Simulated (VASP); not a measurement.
La3Al4Si8 (a cell with a defect): single point with PBE

Crystal: La3Al4Si8 (a cell with a defect).

```xyz
15
Lattice="6.4119 3.6922 0.0102 -2.1620 3.7350 -0.0077 0.0244 -0.0102 11.6469" Properties=species:S:1:pos:R:3 pbc="T T T"
La    2.2434    3.4928    2.3530
La    0.0503    0.0478    9.3122
La    2.0933    3.6072    9.4227
Si    0.3783    2.7436   11.2864
Si    4.3452    2.4908   11.2721
Si    2.1441    1.2984    0.0506
Si    3.7371    4.7640    0.1330
Si   -0.1279    2.2132    3.9182
Si    2.0435    5.9450    4.0757
Si    0.1324    4.9698    7.3100
Si    4.3243    4.9686    7.3015
Al   -0.0056    2.5259    6.7803
Al    2.2423    6.1931    6.9155
Al   -0.1041    4.8044    4.7539
Al    4.4338    4.7723    4.6819
```

The cell was built by a generator and needn't be a form met in nature.

| Quantity | Value |
| --- | --- |
| Program | VASP 6.6.1 |
| Task | single point |
| Functional | PBE |
| Potentials or basis | VASP PAW PBE potentials, release 64 (La, Si, Al) |
| Cutoff | 520 eV |
| k mesh | 2 × 4 × 2 |
| Occupations | fermi-dirac, width 0.1 eV |
| Spin | no spin polarisation |

The pressure is -1.3 GPa. The largest force is 2.720 eV/Å. The band gap on the k mesh is none (metal or under the smearing width).

Forces on the atoms (eV/Å):
```
La  -0.870  0.123 -0.539
La   0.149 -0.011  0.519
La   1.329  0.916 -2.064
Si  -2.241 -1.287  0.848
Si  -1.558  0.274 -0.274
Si   0.745  0.133  0.403
Si   2.251  0.020  0.236
Si   1.621  1.214  0.413
Si   1.008  0.254  0.921
Si  -0.921  0.041  0.494
Si   0.186 -0.343  0.474
Al   0.642 -0.233 -0.772
Al  -0.194  0.255 -0.900
Al  -0.454 -0.538 -0.181
Al  -1.692 -0.818  0.423
```

Stress tensor (GPa, compression positive):
```
-0.10  1.37 -1.18
 1.37 -2.19 -1.36
-1.18 -1.36 -1.48
```

Levels at points of the mesh, in eV from the Fermi level:
```tsv
k point	band 36	band 37	band 38	band 39	band 40	band 41
(0.00, 0.00, 0.00)	-0.55	-0.35	-0.23	-0.14	-0.04	0.20
(0.50, 0.00, 0.00)	-0.60	-0.51	-0.37	0.05	0.19	0.60
(0.00, 0.50, 0.00)	-1.24	-1.00	-0.71	0.70	0.95	1.26
(0.50, 0.50, 0.00)	-1.03	-0.92	-0.68	-0.58	-0.13	0.20
(0.00, 0.00, 0.50)	-0.62	-0.47	-0.24	-0.19	0.06	0.12
(0.50, 0.00, 0.50)	-0.85	-0.59	-0.48	-0.23	0.14	0.53
(0.00, 0.50, 0.50)	-1.16	-0.76	-0.53	0.50	0.90	0.91
(0.50, 0.50, 0.50)	-1.02	-0.94	-0.43	-0.10	-0.04	0.15
```

Wall time 24 min on 1 thread of Intel(R) Xeon(R) Platinum 8488C (Sapphire Rapids), with other jobs on the host, peak memory 0.47 GiB.

Caveat: the k mesh is coarse (spacing up to 0.42 Å⁻¹), so the values aren't converged. The run has no spin-orbit coupling, so splittings on La are missing.
